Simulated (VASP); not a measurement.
Output of a VASP run:

OUTCAR:
```
 ion  position               nearest neighbor table
   1  0.000  0.000  0.000-   2 2.62   3 2.62   3 2.62   2 2.62   3 2.62   2 2.62
   2  0.333  0.667  0.250-   1 2.62   1 2.62   1 2.62
   3  0.667  0.333  0.750-   1 2.62   1 2.62   1 2.62
  LATTYP: Found a hexagonal cell.
 ALAT       =     3.7331999676
 C/A-ratio  =     1.5901639482
 Subroutine PRICEL returns:
 Original cell was already a primitive cell.
 Subroutine GETGRP returns: Found 12 space group operations
The static configuration has the point symmetry D_3d.
The dynamic configuration has the point symmetry D_3d.
 Subroutine INISYM returns: Found 12 space group operations
 Subroutine IBZKPT returns following result:
 Found     32 irreducible k-points:

 Following reciprocal coordinates:
            Coordinates               Weight
  0.000000  0.000000  0.000000      1.000000
  0.142857 -0.000000  0.000000      6.000000
  0.285714 -0.000000  0.000000      6.000000
  0.428571  0.000000  0.000000      6.000000
  0.142857  0.142857  0.000000      6.000000
  0.285714  0.142857  0.000000     12.000000
  0.428571  0.142857  0.000000      6.000000
  0.285714  0.285714  0.000000      6.000000
  0.000000  0.000000  0.200000      2.000000
  0.142857 -0.000000  0.200000      6.000000
 -0.000000  0.142857  0.200000      6.000000
  0.285714 -0.000000  0.200000      6.000000
 -0.000000  0.285714  0.200000      6.000000
  0.428571  0.000000  0.200000      6.000000
  0.000000  0.428571  0.200000      6.000000
  0.142857  0.142857  0.200000     12.000000
  0.285714  0.142857  0.200000     12.000000
 -0.142857  0.428571  0.200000     12.000000
  0.428571  0.142857  0.200000     12.000000
  0.285714  0.285714  0.200000     12.000000
  0.000000  0.000000  0.400000      2.000000
  0.142857 -0.000000  0.400000      6.000000
 -0.000000  0.142857  0.400000      6.000000
  0.285714 -0.000000  0.400000      6.000000
 -0.000000  0.285714  0.400000      6.000000
  0.428571  0.000000  0.400000      6.000000
  0.000000  0.428571  0.400000      6.000000
  0.142857  0.142857  0.400000     12.000000
  0.285714  0.142857  0.400000     12.000000
 -0.142857  0.428571  0.400000     12.000000
  0.428571  0.142857  0.400000     12.000000
  0.285714  0.285714  0.400000     12.000000
   k-points           NKPTS =     32   k-points in BZ     NKDIM =     32   number of bands    NBANDS=     16
   number of dos      NEDOS =    301   number of ions     NIONS =      3
   total plane-waves  NPLWV =  23040
   dimension x,y,z NGX =    24 NGY =   24 NGZ =   40
   dimension x,y,z NGXF=    48 NGYF=   48 NGZF=   80
   ions per type =               1   2
   PREC   = accura    normal or accurate (medium, high low for compatibility)
   ISTART =      0    job   : 0-new  1-cont  2-samecut
   ICHARG =      2    charge: 1-file 2-atom 10-const
   ISPIN  =      1    spin polarized calculation?
   LNONCOLLINEAR =      F non collinear calculations
   LSORBIT =      F    spin-orbit coupling
   INIWAV =      1    electr: 0-lowe 1-rand  2-diag
   ENCUT  =  400.0 eV  29.40 Ry    5.42 a.u.   6.09  6.09  9.68*2*pi/ulx,y,z
   NELM   =    100;   NELMIN=  2; NELMDL= -5     # of ELM steps
   EDIFF  = 0.1E-05   stopping-criterion for ELM
   LREAL  =      F    real-space projection
   NLSPLINE    = F    spline interpolate recip. space projectors
   LMAXMIX     =    4 max onsite mixed and CHGCAR
   VOSKOWN=      0    Vosko Wilk Nusair interpolation
   EDIFFG = 0.1E-04   stopping-criterion for IOM
   NSW    =      0    number of steps for IOM
   NBLOCK =      1;   KBLOCK =      1    inner block; outer block
   IBRION =     -1    ionic relax: 0-MD 1-quasi-New 2-CG
   NFREE  =      0    steps in history (QN), initial steepest desc. (CG)
   ISIF   =      2    stress and relaxation
   ISYM   =      2    0-nonsym 1-usesym 2-fastsym
   TEIN   =    0.0    initial temperature
   TEBEG  =    0.0;   TEEND  =   0.0 temperature during run
   SMASS  =  -3.00    Nose mass-parameter (am)
...
```

OSZICAR:
```
       N       E                     dE             d eps       ncg     rms          rms(c)
DAV:   1     0.149858885747E+03    0.14986E+03   -0.10528E+04  1040   0.113E+03
DAV:   2    -0.157263448030E+02   -0.16559E+03   -0.16309E+03  1376   0.283E+02
DAV:   3    -0.235355903468E+02   -0.78092E+01   -0.77995E+01  1800   0.599E+01
DAV:   4    -0.236823271782E+02   -0.14674E+00   -0.14671E+00  1424   0.746E+00
DAV:   5    -0.236875467031E+02   -0.52195E-02   -0.52194E-02  1648   0.101E+00    0.147E+01
DAV:   6    -0.214109431377E+02    0.22766E+01   -0.10177E+01  1264   0.169E+01    0.770E+00
DAV:   7    -0.213603967223E+02    0.50546E-01   -0.60660E-01  1512   0.478E+00    0.362E+00
DAV:   8    -0.213612366891E+02   -0.83997E-03   -0.98377E-02  1456   0.209E+00    0.690E-01
DAV:   9    -0.213627405575E+02   -0.15039E-02   -0.11520E-02  1432   0.759E-01    0.474E-01
DAV:  10    -0.213630631629E+02   -0.32261E-03   -0.16433E-03  1496   0.304E-01    0.155E-01
DAV:  11    -0.213630606826E+02    0.24803E-05   -0.19667E-04  1312   0.799E-02    0.543E-02
DAV:  12    -0.213630890190E+02   -0.28336E-04   -0.72424E-05  1424   0.570E-02    0.285E-02
DAV:  13    -0.213630893315E+02   -0.31255E-06   -0.27585E-06  1200   0.106E-02
   1 F= -.21363089E+02 E0= -.21363089E+02  d E =-.236215E-27
```

File OUTCAR:
```
------------------------ aborting loop because EDIFF is reached ----------------------------------------
  FORCE on cell =-STRESS in cart. coord.  units (eV):
  Direction    XX          YY          ZZ          XY          YZ          ZX
  --------------------------------------------------------------------------------------
  Total       -1.8293991     -1.8293990     -1.3108245      0.0000000      0.0000000      0.0000000
  in kB      -40.9074808    -40.9074798    -29.3115534      0.0000000      0.0000000      0.0000000
  external PRESSURE =     -37.0421713 kB  Pullay stress =       0.0000000 kB
  volume of cell :       71.65
      direct lattice vectors                 reciprocal lattice vectors
     1.866600000 -3.233046000  0.000000000     0.267866710 -0.154652919  0.000000000
     1.866600000  3.233046000  0.000000000     0.267866710  0.154652919  0.000000000
     0.000000000  0.000000000  5.936400000     0.000000000  0.000000000  0.168452261
 POSITION                                       TOTAL-FORCE (eV/Angst)
 -----------------------------------------------------------------------------------
      0.00000      0.00000      0.00000         0.000000      0.000000      0.000000
      1.86660      1.07768      1.48410         0.000000      0.000000     -0.664654
      1.86660     -1.07768      4.45230        -0.000000     -0.000000      0.664654
 -----------------------------------------------------------------------------------
    total drift:                               -0.000000     -0.000000      0.000000
  FREE ENERGIE OF THE ION-ELECTRON SYSTEM (eV)
  ---------------------------------------------------
  free  energy   TOTEN  =       -21.3630893315 eV

  energy  without entropy=      -21.3630893315  energy(sigma->0) =      -21.36308933
```
(Selected blocks of OUTCAR.)

**POSCAR**
```
ZrS2
1
    1.8666000000    -3.2330460000     0.0000000000
    1.8666000000     3.2330460000     0.0000000000
    0.0000000000     0.0000000000     5.9364000000
Zr S
1 2
Direct
  0.0000000000   0.0000000000   0.0000000000
  0.3333330000   0.6666670000   0.2500000000
  0.6666670000   0.3333330000   0.7500000000
```

Problem. Write an INCAR and KPOINTS that could have produced this output.

Solution. This is not unique; one that fits is the input of the run itself, PBE GGA, plane waves, VASP's PBE PAW potentials (set 64).

KPOINTS:
```
K-points
0
Monkhorst Pack
  7 7 5
0 0 0
```

INCAR:
```
# general
SYSTEM  = ZrS2
PREC    = Accurate
ENCUT   = 400
LREAL   = F   # projection in real space or not
LASPH   = T   # aspherical one-centre terms

# electronic loop
EDIFF   = 1E-6
NELM    = 100
ALGO    = Normal   # blocked Davidson
LMAXMIX = 4

# smearing
ISMEAR  = 0
SIGMA   = 0.05   # width (eV)

# functional
GGA     = PE   # PBE

# ions
ISIF    = 2

# output
LWAVE   = F
LCHARG  = F
```

POTCAR, in this order: Zr_sv S (PBE.64 set). Program: vasp_std.

The compound is ZrS2 in the 1T layered structure. The cell was not relaxed at this level. The run is one of a series of settings (KPOINTS 7×7×5 Monkhorst-Pack mesh against the base run), some of them coarse on purpose.
